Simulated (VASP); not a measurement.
Computed with PBE GGA, VASP's PBE PAW potentials (set 64) (plane waves; VASP).

VASP input:

### INCAR
```
! general
SYSTEM =Mg2Sn
PREC   =Accurate
ENCUT  =480   ! plane-wave cut-off (eV)
LREAL  =.FALSE.   ! projection in real space or not
LASPH  =.TRUE.   ! aspherical one-centre terms

! electronic loop
EDIFF  =1E-7   ! SCF stop (eV)
NELM   =100   ! most electronic steps
ALGO   =Normal   ! blocked Davidson
LMAXMIX=4   ! l cut-off of mixed one-centre charges

! smearing
ISMEAR =1
SIGMA  =0.1

! functional
GGA    =PE   ! PBE

! ions
ISIF   =2   ! forces and stress, cell fixed

! output
LWAVE  =.FALSE.
LCHARG =.FALSE.
```

### KPOINTS
```
Automatic mesh
0
Gamma
8 8 8
0 0 0
```

### POSCAR
```
Mg2Sn
1
   -0.0000000000     3.4053753740     3.4053753740
    3.4053753740     0.0000000000     3.4053753740
    3.4053753740     3.4053753740     0.0000000000
Mg Sn
2 1
Direct
  0.2500000000   0.2500000000   0.2500000000
  0.7500000000   0.7500000000   0.7500000000
  0.0000000000   1.0000000000   1.0000000000
```

POTCAR, in this order: Mg Sn_d (PBE.64 set). Program: vasp_std.

The resulting files:

File OUTCAR:
```
 ion  position               nearest neighbor table
   1  0.250  0.250  0.250-   3 2.95   3 2.95   3 2.95   3 2.95   2 3.41   2 3.41   2 3.41   2 3.41
                             2 3.41   2 3.41
   2  0.750  0.750  0.750-   3 2.95   3 2.95   3 2.95   3 2.95   1 3.41   1 3.41   1 3.41   1 3.41
                             1 3.41   1 3.41
   3  0.000  0.000  0.000-   2 2.95   2 2.95   2 2.95   1 2.95   2 2.95   1 2.95   1 2.95   1 2.95
  LATTYP: Found a face centered cubic cell.
 ALAT       =     6.8107507480
 Subroutine PRICEL returns:
 Original cell was already a primitive cell.
 Subroutine GETGRP returns: Found 48 space group operations
The static configuration has the point symmetry O_h .
The dynamic configuration has the point symmetry O_h .
 Subroutine INISYM returns: Found 48 space group operations
 Subroutine IBZKPT returns following result:
 Found     29 irreducible k-points:

 Following reciprocal coordinates:
            Coordinates               Weight
  0.000000  0.000000  0.000000      1.000000
  0.125000  0.000000  0.000000      8.000000
  0.250000  0.000000  0.000000      8.000000
  0.375000  0.000000  0.000000      8.000000
  0.500000  0.000000  0.000000      4.000000
  0.125000  0.125000  0.000000      6.000000
  0.250000  0.125000  0.000000     24.000000
  0.375000  0.125000  0.000000     24.000000
  0.500000  0.125000  0.000000     24.000000
 -0.375000  0.125000  0.000000     24.000000
 -0.250000  0.125000  0.000000     24.000000
 -0.125000  0.125000  0.000000     12.000000
  0.250000  0.250000  0.000000      6.000000
  0.375000  0.250000  0.000000     24.000000
  0.500000  0.250000  0.000000     24.000000
 -0.375000  0.250000  0.000000     24.000000
 -0.250000  0.250000  0.000000     12.000000
  0.375000  0.375000  0.000000      6.000000
  0.500000  0.375000  0.000000     24.000000
 -0.375000  0.375000  0.000000     12.000000
  0.500000  0.500000  0.000000      3.000000
  0.375000  0.250000  0.125000     24.000000
  0.500000  0.250000  0.125000     48.000000
 -0.375000  0.250000  0.125000     24.000000
  0.500000  0.375000  0.125000     24.000000
 -0.375000  0.375000  0.125000     48.000000
 -0.250000  0.375000  0.125000     24.000000
 -0.375000  0.500000  0.125000     12.000000
 -0.250000  0.500000  0.250000      6.000000
   k-points           NKPTS =     29   k-points in BZ     NKDIM =     29   number of bands    NBANDS=     13
   number of dos      NEDOS =    301   number of ions     NIONS =      3
   total plane-waves  NPLWV =  46656
   dimension x,y,z NGX =    36 NGY =   36 NGZ =   36
   dimension x,y,z NGXF=    72 NGYF=   72 NGZF=   72
   ions per type =               2   1
   PREC   = accura    normal or accurate (medium, high low for compatibility)
   ISTART =      0    job   : 0-new  1-cont  2-samecut
   ICHARG =      2    charge: 1-file 2-atom 10-const
   ISPIN  =      1    spin polarized calculation?
   LNONCOLLINEAR =      F non collinear calculations
   LSORBIT =      F    spin-orbit coupling
   INIWAV =      1    electr: 0-lowe 1-rand  2-diag
   ENCUT  =  480.0 eV  35.28 Ry    5.94 a.u.   8.60  8.60  8.60*2*pi/ulx,y,z
   NELM   =    100;   NELMIN=  2; NELMDL= -5     # of ELM steps
   EDIFF  = 0.1E-06   stopping-criterion for ELM
   LREAL  =      F    real-space projection
   NLSPLINE    = F    spline interpolate recip. space projectors
   LMAXMIX     =    4 max onsite mixed and CHGCAR
   VOSKOWN=      0    Vosko Wilk Nusair interpolation
   EDIFFG = 0.1E-05   stopping-criterion for IOM
   NSW    =      0    number of steps for IOM
   NBLOCK =      1;   KBLOCK =      1    inner block; outer block
   IBRION =     -1    ionic relax: 0-MD 1-quasi-New 2-CG
   NFREE  =      0    steps in history (QN), initial steepest desc. (CG)
   ISIF   =      2    stress and relaxation
   ISYM   =      2    0-nonsym 1-usesym 2-fastsym
...
```

File OSZICAR:
```
       N       E                     dE             d eps       ncg     rms          rms(c)
DAV:   1     0.840903414795E+02    0.84090E+02   -0.80815E+03   754   0.132E+03
DAV:   2    -0.104682707676E+01   -0.85137E+02   -0.83465E+02   769   0.304E+02
DAV:   3    -0.754881115043E+01   -0.65020E+01   -0.63849E+01   934   0.823E+01
DAV:   4    -0.771962633957E+01   -0.17082E+00   -0.17076E+00   928   0.144E+01
DAV:   5    -0.772608129403E+01   -0.64550E-02   -0.64471E-02  1073   0.257E+00    0.318E+00
DAV:   6    -0.748889869945E+01    0.23718E+00   -0.27322E-01   919   0.227E+00    0.179E+00
DAV:   7    -0.742695391610E+01    0.61945E-01   -0.21833E-01   899   0.312E+00    0.474E-01
DAV:   8    -0.742840042236E+01   -0.14465E-02   -0.15532E-02   889   0.170E+00    0.163E-01
DAV:   9    -0.742860293887E+01   -0.20252E-03   -0.13349E-03   919   0.508E-01    0.340E-02
DAV:  10    -0.742860252512E+01    0.41375E-06   -0.11094E-04   861   0.762E-02    0.151E-02
DAV:  11    -0.742861759345E+01   -0.15068E-04   -0.47447E-05   837   0.617E-02    0.977E-03
DAV:  12    -0.742861767488E+01   -0.81435E-07   -0.94540E-07   949   0.113E-02
   1 F= -.74286177E+01 E0= -.74288042E+01  d E =0.559703E-03
```

**OUTCAR**
```
------------------------ aborting loop because EDIFF is reached ----------------------------------------
  FORCE on cell =-STRESS in cart. coord.  units (eV):
  Direction    XX          YY          ZZ          XY          YZ          ZX
  --------------------------------------------------------------------------------------
  Total        0.0002034      0.0002034      0.0002034     -0.0000000     -0.0000000      0.0000000
  in kB        0.0041268      0.0041268      0.0041268     -0.0000000     -0.0000000      0.0000000
  external PRESSURE =       0.0041268 kB  Pullay stress =       0.0000000 kB
  volume of cell :       78.98
      direct lattice vectors                 reciprocal lattice vectors
     0.000000000  3.405375374  3.405375374    -0.146826692  0.146826692  0.146826692
     3.405375374  0.000000000  3.405375374     0.146826692 -0.146826692  0.146826692
     3.405375374  3.405375374  0.000000000     0.146826692  0.146826692 -0.146826692
  FREE ENERGIE OF THE ION-ELECTRON SYSTEM (eV)
  ---------------------------------------------------
  free  energy   TOTEN  =        -7.4286176749 eV

  energy  without entropy=       -7.4291773784  energy(sigma->0) =       -7.42880424
```
(Selected blocks of OUTCAR.)

The compound is Mg2Sn in the antifluorite structure. It was relaxed first.
